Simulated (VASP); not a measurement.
Computed with PBE GGA, VASP's PBE PAW potentials (set 64) (plane waves; VASP).

A VASP calculation is set up with these files.

**INCAR**
```
! general
SYSTEM  = Nb3Sn
PREC    = Accurate
ENCUT   = 300
LREAL   = .FALSE.
LASPH   = .TRUE.

! electronic loop
EDIFF   = 1E-6
NELM    = 100
ALGO    = Normal
LMAXMIX = 4

! smearing
ISMEAR  = 0
SIGMA   = 0.1

! functional
GGA     = PE

! ions
ISIF    = 2

! output
LWAVE   = .FALSE.
LCHARG  = .FALSE.
```

KPOINTS:
```
K-points
0
Gamma
  5 5 5
```

File POSCAR:
```
Nb3Sn
5.4001690
  1.0000000000   0.0000000000   0.0000000000
  0.0000000000   1.0000000000   0.0000000000
  0.0000000000   0.0000000000   1.0000000000
Nb Sn
6 2
Cartesian
  0.2500000000   0.0000000000   0.5000000000
  0.7500000000   0.0000000000   0.5000000000
  0.5000000000   0.7500000000   0.0000000000
  0.5000000000   0.2500000000   0.0000000000
  0.0000000000   0.5000000000   0.7500000000
  0.0000000000   0.5000000000   0.2500000000
  0.0000000000   0.0000000000   0.0000000000
  0.5000000000   0.5000000000   0.5000000000
```

POTCAR, in this order: Nb_sv Sn_d (PBE.64 set). Program: vasp_std.

At this cut-off the stress carries a Pulay error, which pulls relaxed volumes low. Unless said otherwise, spin-orbit coupling is left out, though it shifts the bands of the heavy elements here.

### Question
Predict the energy per atom (σ→0), pressure, band gap (on the k-mesh).

### Answer

The energy per atom (σ→0) is -8.767 eV/atom, the band gap (on the k-mesh) comes out as none (metal, semimetal or under 0.01 eV) and the pressure comes out as -75.5 kbar.

File OSZICAR:
```
...
DAV:   7    -0.701967435321E+02    0.28783E+00   -0.18965E+00  1992   0.618E+00    0.249E+00
DAV:   8    -0.701827403047E+02    0.14003E-01   -0.17046E-01  1816   0.200E+00    0.855E-01
DAV:   9    -0.701819154501E+02    0.82485E-03   -0.29183E-02  1800   0.835E-01    0.319E-01
DAV:  10    -0.701820293245E+02   -0.11387E-03   -0.56918E-03  2040   0.393E-01    0.398E-02
DAV:  11    -0.701819981035E+02    0.31221E-04   -0.40413E-04  1880   0.992E-02    0.256E-02
DAV:  12    -0.701819848807E+02    0.13223E-04   -0.37803E-05  1976   0.288E-02    0.475E-03
DAV:  13    -0.701819842593E+02    0.62142E-06   -0.21334E-06  1080   0.610E-03
   1 F= -.70181984E+02 E0= -.70137302E+02  d E =-.893643E-01
```

The structure is a computed database's Nb3Sn entry (A15 type) with its cell scaled up, so the negative pressure mostly reflects a stretched lattice; how the phase stands against other phases isn't given here. The cell was not relaxed at this level.
